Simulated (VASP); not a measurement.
# B2W (P6/mmm) in VASP: electric field gradients with PBEsol

Aim: the electric field gradients of B2W with PBEsol.

All numbers are computed with VASP 6.6.1; they aren't measurements. Logs are shortened: lines on timing, memory, paths and dates and some standing lists are left out, and cuts for length are marked.

### 1 The cell of the first run

Symmetry: P6/mmm, No. 191, hexagonal system. Conventional cell: a = 3.012 Å, b = 3.012 Å, c = 3.313 Å, α = 90.00°, β = 90.00°, γ = 120.00°. B (site symmetry -6m2) has 3 B at 1.74 Å within 2.3 Å. W (site symmetry 6/mmm) has 12 B at 2.40 Å and 6 W at 3.01 Å within 3.2 Å.

### 2 Electric field gradients, PBEsol

INCAR reads:

```
SYSTEM = B2W
PREC = Accurate
ENCUT = 520
EDIFF = 1E-8
ISMEAR = -1
SIGMA = 0.05
LREAL = .False.
LASPH = .True.
NELM = 80
ALGO = Normal
ISIF = 2
LWAVE = .False.
LCHARG = .False.
GGA = PS
LEFG = .True.
NBANDS = 17
```

KPOINTS reads:

```
Automatic mesh
0
Gamma
  14 14 12
  0 0 0
```

POSCAR reads:

```
B2W
1.0
    3.0119508823      0.0000000000      0.0000000000
   -1.5059754411      2.6084259790      0.0000000000
    0.0000000000      0.0000000000      3.3126848888
B W
2 1
Direct
    0.3333333333      0.6666666667      0.5000000000
    0.6666666667      0.3333333333      0.5000000000
    0.0000000000      0.0000000000      0.0000000000
```

Potentials or basis: VASP PAW PBE potentials, release 64 (B, W_sv).

On the command line:

```
$ cat potpaw_PBE.64/B/POTCAR potpaw_PBE.64/W_sv/POTCAR > POTCAR
$ mpirun -np 1 vasp_std > vasp.out
```

OUTCAR:

```text
SYSTEM = B2W
   PREC = Accurate
   ENCUT = 520
   EDIFF = 1E-8
   ISMEAR = -1
   LREAL = .False.
   LASPH = .True.
   NELM = 80
   ISIF = 2
   GGA = PS

 ion  position               nearest neighbor table
   1  0.333  0.667  0.500-   2 1.74   2 1.74   2 1.74   3 2.40   3 2.40   3 2.40   3 2.40   3 2.40
                             3 2.40
   2  0.667  0.333  0.500-   1 1.74   1 1.74   1 1.74   3 2.40   3 2.40   3 2.40   3 2.40   3 2.40
                             3 2.40
   3  0.000  0.000  0.000-   1 2.40   2 2.40   1 2.40   2 2.40   1 2.40   1 2.40   2 2.40   2 2.40
                             2 2.40   2 2.40   1 2.40   1 2.40

  LATTYP: Found a hexagonal cell.
 ALAT       =     3.0119508823
 C/A-ratio  =     1.0998469159

  Lattice vectors:

 A1 = (   3.0119508823,   0.0000000000,   0.0000000000)
 A2 = (  -1.5059754411,   2.6084259790,   0.0000000000)
 A3 = (   0.0000000000,   0.0000000000,   3.3126848888)

Analysis of symmetry for initial positions (statically):
=====================================================================
 Subroutine PRICEL returns:
 Original cell was already a primitive cell.

 Routine SETGRP: Setting up the symmetry group for a
 hexagonal supercell.

 Subroutine GETGRP returns: Found 24 space group operations
 (whereof 24 operations were pure point group operations)
 out of a pool of 24 trial point group operations.

The static configuration has the point symmetry D_6h.

Analysis of symmetry for dynamics (positions and initial velocities):
=====================================================================
 Subroutine PRICEL returns:
 Original cell was already a primitive cell.

 Routine SETGRP: Setting up the symmetry group for a
 hexagonal supercell.

 Subroutine GETGRP returns: Found 24 space group operations
 (whereof 24 operations were pure point group operations)
 out of a pool of 24 trial point group operations.

The dynamic configuration has the point symmetry D_6h.

 Subroutine INISYM returns: Found 24 space group operations
 (whereof 24 operations are pure point group operations),
 and found     1 'primitive' translations

----------------------------------------------------------------------------------------

                                     Primitive cell

  volume of cell :      26.0259

  direct lattice vectors                    reciprocal lattice vectors
     3.011950882  0.000000000  0.000000000     0.332010726  0.191686482  0.000000000
    -1.505975441  2.608425979  0.000000000     0.000000000  0.383372964  0.000000000
     0.000000000  0.000000000  3.312684889     0.000000000  0.000000000  0.301869943

  length of vectors
     3.011950882  3.011950882  3.312684889     0.383372964  0.383372964  0.301869943

  position of ions in fractional coordinates (direct lattice)
     0.333333333  0.666666667  0.500000000
     0.666666667  0.333333333  0.500000000
     0.000000000  0.000000000  0.000000000

  ion indices of the primitive-cell ions
   primitive index   ion index
                 1           1
                 2           2
                 3           3

----------------------------------------------------------------------------------------

 KPOINTS: Automatic mesh

Automatic generation of k-mesh.
 Grid dimensions read from file:
 generate k-points for:   14   14   12

 Generating k-lattice:

  Cartesian coordinates                     Fractional coordinates (reciprocal lattice)
     0.023715052  0.013691892  0.000000000     0.071428571  0.000000000  0.000000000
     0.000000000  0.027383783  0.000000000     0.000000000  0.071428571  0.000000000
     0.000000000  0.000000000  0.025155829     0.000000000  0.000000000  0.083333333

  Length of vectors
     0.027383783  0.027383783  0.025155829

  Shift w.r.t. Gamma in fractional coordinates (k-lattice)
     0.000000000  0.000000000  0.000000000

 Subroutine IBZKPT returns following result:
 ===========================================

 Found    168 irreducible k-points:

 Following reciprocal coordinates:
            Coordinates               Weight
  0.000000  0.000000  0.000000      1.000000
  0.071429  0.000000  0.000000      6.000000
  0.142857  0.000000  0.000000      6.000000
  0.214286  0.000000  0.000000      6.000000
  0.285714  0.000000  0.000000      6.000000
  0.357143  0.000000  0.000000      6.000000
[... 16 lines left out ...]
  0.285714  0.285714  0.000000      6.000000
  0.357143  0.285714  0.000000      6.000000
 [... further k-points ...]
   k-points           NKPTS =    168   k-points in BZ     NKDIM =    168   number of bands    NBANDS=     17
   number of dos      NEDOS =    301   number of ions     NIONS =      3
   total plane-waves  NPLWV =  16128
   dimension x,y,z NGX =    24 NGY =   24 NGZ =   28
   dimension x,y,z NGXF=    48 NGYF=   48 NGZF=   56
   ions per type =               2   1
   NGX,Y,Z   is equivalent  to a cutoff of  13.25, 13.25, 14.05 a.u.
   NGXF,Y,Z  is equivalent  to a cutoff of  26.49, 26.49, 28.10 a.u.
 SYSTEM =  B2W
   PREC   = accura    normal or accurate (medium, high low for compatibility)
   ISTART =      0    job   : 0-new  1-cont  2-samecut
   ICHARG =      2    charge: 1-file 2-atom 10-const
   ISPIN  =      1    spin polarized calculation?
   LNONCOLLINEAR =      F non collinear calculations
   LSORBIT =      F    spin-orbit coupling
   LASPH  =      T    aspherical Exc in radial PAW
   ENCUT  =  520.0 eV  38.22 Ry    6.18 a.u.   5.60  5.60  6.16*2*pi/ulx,y,z
   NELM   =     80;   NELMIN=  2; NELMDL= -5     # of ELM steps
   EDIFF  = 0.1E-07   stopping-criterion for ELM
   LREAL  =      F    real-space projection
   EDIFFG = 0.1E-06   stopping-criterion for IOM
   NSW    =      0    number of steps for IOM
   IBRION =     -1    ionic relax: 0-MD 1-quasi-New 2-CG
   NFREE  =      0    steps in history (QN), initial steepest desc. (CG)
   ISIF   =      2    stress and relaxation
   ISYM   =      2    0-nonsym 1-usesym 2-fastsym
   POTIM  = 0.5000    time-step for ionic-motion
   TEBEG  =    0.0;   TEEND  =   0.0 temperature during run
   PSTRESS=    0.0 pullay stress
   NELECT =      20.0000    total number of electrons
   NUPDOWN=      -1.0000    fix difference up-down
   EMIN   =  10.00;   EMAX   =-10.00  energy-range for DOS
   EFERMI =   0.00;   METHOD = LEGACY
   ISMEAR =    -1;   SIGMA  =   0.05  broadening in eV -4-tet -1-fermi 0-gaus
   EFERMI_NEDOS =   21; number of points for ismear=-14 and -15
   IALGO  =     38    algorithm
   IMIX   =      4    mixing-type and parameters
     AMIX     =   0.40;   BMIX     =  1.00
     AMIX_MAG =   1.60;   BMIX_MAG =  1.00
  volume/ion in A,a.u.               =       8.68        58.54
  Fermi-wavevector in a.u.,A,eV,Ry     =   1.499510  2.833663 30.593105  2.248530
  Thomas-Fermi vector in A             =   2.611130
   LORBIT       =      0    0 simple, 1 ext, 2 COOP (PROOUT), +10 PAW based schemes
   GGA     = PS    functional components
   LHFCALC =     F    Hartree Fock is set to
   AEXX    =    0.0000 exact exchange contribution
   IVDW    =     0    specifies the selected vdW correction
   LEPSILON=     F    determine dielectric tensor
   LRPA    =     F    only Hartree local field effects (RPA)
 non-spin polarized calculation
  energy-cutoff  :      520.00
  volume of cell :       26.03
 maximum number of plane-waves:       733
 NGX is ok and might be reduce to    24
   NGX = 11   NGY = 11   NGZ = 13

 number of electron      19.9999997 magnetization

 Free energy of the ion-electron system (eV)
  ---------------------------------------------------
  ext. energy  EPLUGINS =         0.00000000
  ---------------------------------------------------
  free energy    TOTEN  =       -28.27083051 eV

  energy without entropy =      -28.25987924  energy(sigma->0) =      -28.26535487

 E-fermi :  12.1995     XC(G=0): -13.7150

 val. band max:       12.1931925080   @ k =   0.0714   0.0000   0.3333
 cond. band min:      12.1997372888   @ k =   0.2143   0.0000   0.0000
 fundamental gap:      0.0065447808
 Fermi energy:        12.1994627889

 k-point     1 :       0.0000    0.0000    0.0000
  band No.  band energies     occupation
      1     -62.8275      2.00000
      2     -27.1738      2.00000
      3     -26.8286      2.00000
      4     -26.8286      2.00000
      5      -3.7647      2.00000
      6       6.4332      2.00000
[... 457 lines left out ...]
      4     -27.0685      2.00000
      5       1.7176      2.00000
      6       1.9680      2.00000
[... 9 lines left out ...]
     16      22.0630      0.00000
     17      23.6666      0.00000

 [... further k-points ...]

------------------------ aborting loop because EDIFF is reached ----------------------------------------

  FORCE on cell =-STRESS in cart. coord.  units (eV):
  Direction    XX          YY          ZZ          XY          YZ          ZX
  --------------------------------------------------------------------------------------
  -------------------------------------------------------------------------------------
  Total        0.1343846      0.1343846      0.1253742      0.0000000     -0.0000000      0.0000000
  in kB        8.2728210      8.2728210      7.7181297      0.0000000     -0.0000000      0.0000000
  external PRESSURE =       8.0879239 kB  Pullay stress =       0.0000000 kB

 VOLUME and BASIS-vectors are now :
 -----------------------------------------------------------------------------
  energy-cutoff  :      520.00
  volume of cell :       26.03
      direct lattice vectors                 reciprocal lattice vectors
     3.011950882  0.000000000  0.000000000     0.332010726  0.191686482  0.000000000
    -1.505975441  2.608425979  0.000000000     0.000000000  0.383372964  0.000000000
     0.000000000  0.000000000  3.312684889     0.000000000  0.000000000  0.301869943

 POSITION                                       TOTAL-FORCE (eV/Angst)
 -----------------------------------------------------------------------------------
     -0.00000      1.73895      1.65634        -0.000000      0.000000      0.000000
      1.50598      0.86948      1.65634         0.000000      0.000000      0.000000
      0.00000      0.00000      0.00000        -0.000000      0.000000      0.000000
 -----------------------------------------------------------------------------------
    total drift:                               -0.000000      0.000000     -0.000000

  FREE ENERGIE OF THE ION-ELECTRON SYSTEM (eV)
  ---------------------------------------------------
  free  energy   TOTEN  =       -28.2708305053 eV

  energy  without entropy=      -28.2598792408  energy(sigma->0) =      -28.26535487

 Electric field gradients (V/A^2)
---------------------------------------------------------------------
 ion       V_xx      V_yy      V_zz      V_xy      V_xz      V_yz
---------------------------------------------------------------------
   1      -2.147    -2.147     4.295     0.000     0.000     0.000
   2      -2.147    -2.147     4.295     0.000     0.000     0.000
   3     -24.239   -24.239    48.479    -0.000    -0.000     0.000
---------------------------------------------------------------------

 Electric field gradients after diagonalization (V/A^2)
 (convention: |V_zz| > |V_xx| > |V_yy|)
----------------------------------------------------------------------
 ion       V_xx      V_yy      V_zz     asymmetry (V_yy - V_xx)/ V_zz
----------------------------------------------------------------------
   1      -2.147    -2.147     4.295       0.000
   2      -2.147    -2.147     4.295       0.000
   3     -24.239   -24.239    48.479       0.000
----------------------------------------------------------------------

           NMR quadrupolar parameters

 Cq : quadrupolar parameter    Cq=e*Q*V_zz/h
 eta: asymmetry parameters     (V_yy - V_xx)/ V_zz
 Q  : nuclear electric quadrupole moment in mb (millibarn)
----------------------------------------------------------------------
 ion       Cq(MHz)       eta       Q (mb)
----------------------------------------------------------------------
   1       0.010       0.000       1.000
   2       0.010       0.000       1.000
   3       0.117       0.000       1.000
----------------------------------------------------------------------
```

It took 32 s on 1 thread of Intel Xeon 6975P-C (Granite Rapids), shared host; peak memory 0.2 GiB.

Results:

```yaml
Free_energy: -28.2708 eV
Pressure: 0.8 GPa
Band_gap_on_the_k_mesh: zero (band 10 reaches 13.48 eV, above the bottom of band 11 at 9.97 eV)
```

Electric field gradients, principal values (V/Å²):
```tsv
atom	least	middle	greatest (by size)
1 B	-2.147	-2.147	4.295
2 B	-2.147	-2.147	4.295
3 W	-24.239	-24.239	48.479
```

Caveat: without QUAD_EFG the Cq values of the log hold for a quadrupole moment of 1 mb, not for the nuclei; the PAW data sets were made with another functional, which shifts forces and pressure a little; spin-orbit coupling is left out, which moves the levels of the heavy elements.
